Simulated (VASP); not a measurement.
# Si (I4_1/amd) in VASP: single point with r2SCAN

Aim: the single point of Si with r2SCAN.

Program: VASP 6.6.1. These are calculated values, not measurements. Logs are shortened: lines on timing, memory, paths and dates and some standing lists are left out, and cuts for length are marked.

## Step 1: The cell of the first run

Symmetry: I4_1/amd, No. 141, tetragonal system. The conventional cell has a = 4.001 Å, b = 4.001 Å, c = 5.245 Å, α = 90.00°, β = 90.00°, γ = 90.00°. Within 3.2 Å of Si (site symmetry -4m2) lie 4 Si at 2.39 Å.

## Step 2: Single point, r2SCAN

POSCAR

```
Si
1.0
    4.0008101680      0.0000000000      0.0000000000
    0.0000000000      4.0008101680      0.0000000000
    0.0000000000      0.0000000000      5.2450200066
Si
4
Direct
    0.0000000000      0.0000000000      0.0000000000
    0.5000000000      0.0000000000      0.2500000000
    0.5000000000      0.5000000000      0.5000000000
    0.0000000000      0.5000000000      0.7500000000
```

INCAR.step1

```
SYSTEM = Si
ALGO = Normal
EDIFF = 1E-4
ENCUT = 520
GGA = PE
ISMEAR = 0
LASPH = .TRUE.
LCHARG = .FALSE.
LREAL = .FALSE.
LWAVE = .TRUE.
NBANDS = 16
NELM = 80
PREC = Accurate
SIGMA = 0.01
```

INCAR.step2

```
SYSTEM = Si
ALGO = Normal
EDIFF = 1E-6
ENCUT = 520
ISIF = 2
ISMEAR = 0
ISTART = 1
LASPH = .TRUE.
LCHARG = .FALSE.
LMIXTAU = .TRUE.
LREAL = .FALSE.
LWAVE = .FALSE.
METAGGA = R2SCAN
NBANDS = 16
NELM = 80
PREC = Accurate
SIGMA = 0.01
```

KPOINTS

```
k-points
0
G
  8 8 6
  0 0 0
```

Potentials or basis: VASP PAW PBE potentials, release 64 (Si).

Command:

```bash
> cat potpaw_PBE.64/Si/POTCAR > POTCAR
> cp INCAR.step1 INCAR
> mpirun -np 1 vasp_std > vasp.out
> cp INCAR.step2 INCAR
> mpirun -np 1 vasp_std > vasp.out
```

OUTCAR:

```text
SYSTEM = Si
   EDIFF = 1E-6
   ENCUT = 520
   ISIF = 2
   ISMEAR = 0
   ISTART = 1
   LASPH = .TRUE.
   LREAL = .FALSE.
   METAGGA = R2SCAN
   NELM = 80
   PREC = Accurate

 ion  position               nearest neighbor table
   1  0.000  0.000  0.000-   2 2.39   4 2.39   4 2.39   2 2.39
   2  0.500  0.000  0.250-   1 2.39   3 2.39   3 2.39   1 2.39
   3  0.500  0.500  0.500-   2 2.39   4 2.39   2 2.39   4 2.39
   4  0.000  0.500  0.750-   1 2.39   3 2.39   1 2.39   3 2.39

  LATTYP: Found a simple tetragonal cell.
 ALAT       =     4.0008101680
 C/A-ratio  =     1.3109894712

  Lattice vectors:

 A1 = (   4.0008101680,   0.0000000000,   0.0000000000)
 A2 = (   0.0000000000,   4.0008101680,   0.0000000000)
 A3 = (   0.0000000000,   0.0000000000,   5.2450200066)

Analysis of symmetry for initial positions (statically):
=====================================================================
 Subroutine PRICEL returns following result:

  LATTYP: Found a body centered tetragonal cell.
 ALAT       =     4.0008101680
 C/A-ratio  =     1.3109894712

  Lattice vectors:

 A1 = (  -2.0004050840,  -2.0004050840,  -2.6225100033)
 A2 = (   2.0004050840,   2.0004050840,  -2.6225100033)
 A3 = (   2.0004050840,  -2.0004050840,   2.6225100033)

   2 primitive cells build up your supercell.

 Routine SETGRP: Setting up the symmetry group for a
 simple tetragonal supercell.

 Subroutine GETGRP returns: Found 16 space group operations
 (whereof  8 operations were pure point group operations)
 out of a pool of 16 trial point group operations.

The static configuration has the point symmetry D_2d.
 The point group associated with its full space group is D_4h.

Analysis of symmetry for dynamics (positions and initial velocities):
=====================================================================
 Subroutine PRICEL returns following result:

  LATTYP: Found a body centered tetragonal cell.
 ALAT       =     4.0008101680
 C/A-ratio  =     1.3109894712

  Lattice vectors:

 A1 = (  -2.0004050840,  -2.0004050840,  -2.6225100033)
 A2 = (   2.0004050840,   2.0004050840,  -2.6225100033)
 A3 = (   2.0004050840,  -2.0004050840,   2.6225100033)

   2 primitive cells build up your supercell.

 Routine SETGRP: Setting up the symmetry group for a
 simple tetragonal supercell.

[... 97 lines left out ...]
   ISTART =      1    job   : 0-new  1-cont  2-samecut
   ICHARG =      0    charge: 1-file 2-atom 10-const
   ISPIN  =      1    spin polarized calculation?
   LNONCOLLINEAR =      F non collinear calculations
   LSORBIT =      F    spin-orbit coupling
   LASPH  =      T    aspherical Exc in radial PAW
   ENCUT  =  520.0 eV  38.22 Ry    6.18 a.u.   7.44  7.44  9.75*2*pi/ulx,y,z
   NELM   =     80;   NELMIN=  2; NELMDL=  0     # of ELM steps
   EDIFF  = 0.1E-05   stopping-criterion for ELM
   LREAL  =      F    real-space projection
   EDIFFG = 0.1E-04   stopping-criterion for IOM
   NSW    =      0    number of steps for IOM
   IBRION =     -1    ionic relax: 0-MD 1-quasi-New 2-CG
   NFREE  =      0    steps in history (QN), initial steepest desc. (CG)
   ISIF   =      2    stress and relaxation
   ISYM   =      2    0-nonsym 1-usesym 2-fastsym
   POTIM  = 0.5000    time-step for ionic-motion
   TEBEG  =    0.0;   TEEND  =   0.0 temperature during run
   PSTRESS=    0.0 pullay stress
   NELECT =      16.0000    total number of electrons
   NUPDOWN=      -1.0000    fix difference up-down
   EMIN   =  10.00;   EMAX   =-10.00  energy-range for DOS
   EFERMI =   0.00;   METHOD = LEGACY
   ISMEAR =     0;   SIGMA  =   0.01  broadening in eV -4-tet -1-fermi 0-gaus
   EFERMI_NEDOS =   21; number of points for ismear=-14 and -15
   IALGO  =     38    algorithm
   IMIX   =      4    mixing-type and parameters
     AMIX     =   0.40;   BMIX     =  1.00
     AMIX_MAG =   1.60;   BMIX_MAG =  1.00
  volume/ion in A,a.u.               =      20.99       141.64
  Fermi-wavevector in a.u.,A,eV,Ry     =   0.942108  1.780325 12.076077  0.887567
  Thomas-Fermi vector in A             =   2.069684
   LORBIT       =      0    0 simple, 1 ext, 2 COOP (PROOUT), +10 PAW based schemes
   METAGGA = R2SCAN    functional components
   LHFCALC =     F    Hartree Fock is set to
   AEXX    =    0.0000 exact exchange contribution
   IVDW    =     0    specifies the selected vdW correction
   LEPSILON=     F    determine dielectric tensor
   LRPA    =     F    only Hartree local field effects (RPA)
 non-spin polarized calculation
 Gauss-broadening in eV      SIGMA  =   0.01
  energy-cutoff  :      520.00
  volume of cell :       83.95
 maximum number of plane-waves:      2323
 NGX is ok and might be reduce to    30
   NGX = 15   NGY = 15   NGZ = 19

 number of electron      16.0000001 magnetization

 Free energy of the ion-electron system (eV)
  ---------------------------------------------------
  ext. energy  EPLUGINS =         0.00000000
  ---------------------------------------------------
  free energy    TOTEN  =       -34.95941410 eV

  energy without entropy =      -34.95941372  energy(sigma->0) =      -34.95941391

 E-fermi :   5.6418     XC(G=0):  -9.6733

 val. band max:        5.6208707695   @ k =   0.0000   0.0000   0.0000
 cond. band min:       5.6642557865   @ k =   0.0000   0.0000   0.1667
 fundamental gap:      0.0433850170
 Fermi energy:         5.6418309256

 k-point     1 :       0.0000    0.0000    0.0000
  band No.  band energies     occupation
      1      -6.9204      2.00000
      2      -2.4328      2.00000
      3      -2.4328      2.00000
      4       2.0239      2.00000
      5       2.0239      2.00000
      6       5.1088      2.00000
[... 433 lines left out ...]
      3      -0.7603      2.00000
      4      -0.7603      2.00000
      5       2.2997      2.00000
      6       2.2997      2.00000
[... 8 lines left out ...]
     15      11.5191      0.00000
     16      11.5191      0.00000

 [... further k-points ...]
[... 5 lines left out ...]
  --------------------------------------------------------------------------------------
  -------------------------------------------------------------------------------------
  Total       -3.2786060     -3.2786060      0.4321776      0.0000000      0.0000000      0.0000000
  in kB      -62.5686474    -62.5686474      8.2476412      0.0000000      0.0000000      0.0000000
  external PRESSURE =     -38.9632179 kB  Pullay stress =       0.0000000 kB

 VOLUME and BASIS-vectors are now :
 -----------------------------------------------------------------------------
  energy-cutoff  :      520.00
  volume of cell :       83.95
      direct lattice vectors                 reciprocal lattice vectors
     4.000810168  0.000000000  0.000000000     0.249949375  0.000000000  0.000000000
     0.000000000  4.000810168  0.000000000     0.000000000  0.249949375  0.000000000
     0.000000000  0.000000000  5.245020007     0.000000000  0.000000000  0.190657042

 POSITION                                       TOTAL-FORCE (eV/Angst)
 -----------------------------------------------------------------------------------
      0.00000      0.00000      0.00000        -0.000000     -0.000000      0.000000
      2.00041      0.00000      1.31126         0.000000      0.000000     -0.000000
      2.00041      2.00041      2.62251        -0.000000     -0.000000     -0.000000
      0.00000      2.00041      3.93377        -0.000000      0.000000     -0.000000
 -----------------------------------------------------------------------------------
    total drift:                                0.000000     -0.000000     -0.000000

  FREE ENERGIE OF THE ION-ELECTRON SYSTEM (eV)
  ---------------------------------------------------
  free  energy   TOTEN  =       -34.9594140969 eV

  energy  without entropy=      -34.9594137229  energy(sigma->0) =      -34.95941391
```

OSZICAR.step1:

```text
N       E                     dE             d eps       ncg     rms          rms(c)
DAV:   1     0.233080081641E+02    0.23308E+02   -0.57461E+03  1920   0.790E+02
DAV:   2    -0.201172131013E+02   -0.43425E+02   -0.39322E+02  2656   0.118E+02
DAV:   3    -0.218804130870E+02   -0.17632E+01   -0.17495E+01  2584   0.215E+01
DAV:   4    -0.219005142220E+02   -0.20101E-01   -0.20097E-01  2408   0.301E+00
DAV:   5    -0.219008661094E+02   -0.35189E-03   -0.35186E-03  2616   0.375E-01    0.646E+00
DAV:   6    -0.216909264201E+02    0.20994E+00   -0.84828E-02  2304   0.136E+00    0.393E+00
DAV:   7    -0.215922738995E+02    0.98653E-01   -0.18468E-01  2320   0.210E+00    0.214E-01
DAV:   8    -0.215945592013E+02   -0.22853E-02   -0.12866E-02  2264   0.558E-01    0.100E-01
DAV:   9    -0.215949718500E+02   -0.41265E-03   -0.59938E-04  2584   0.141E-01    0.828E-02
DAV:  10    -0.215950635145E+02   -0.91665E-04   -0.14564E-04  2000   0.607E-02
   1 F= -.21595064E+02 E0= -.21595049E+02  d E =-.293849E-04
```

Run time: 4.1 min. Hardware: 1 thread of AMD EPYC 7R13 (Zen 3), shared host; peak memory 0.18 GiB.

What came out:

```yaml
Free_energy: -34.9594 eV
Pressure: -3.9 GPa
Band_gap_on_the_k_mesh: 0.04 eV
```

Stress tensor (GPa, compression positive):
```
-6.26  0.00  0.00
 0.00 -6.26  0.00
 0.00  0.00  0.82
```

Caveat: the PAW data sets were made with another functional, which shifts forces and pressure a little. A k mesh can miss the band edges.
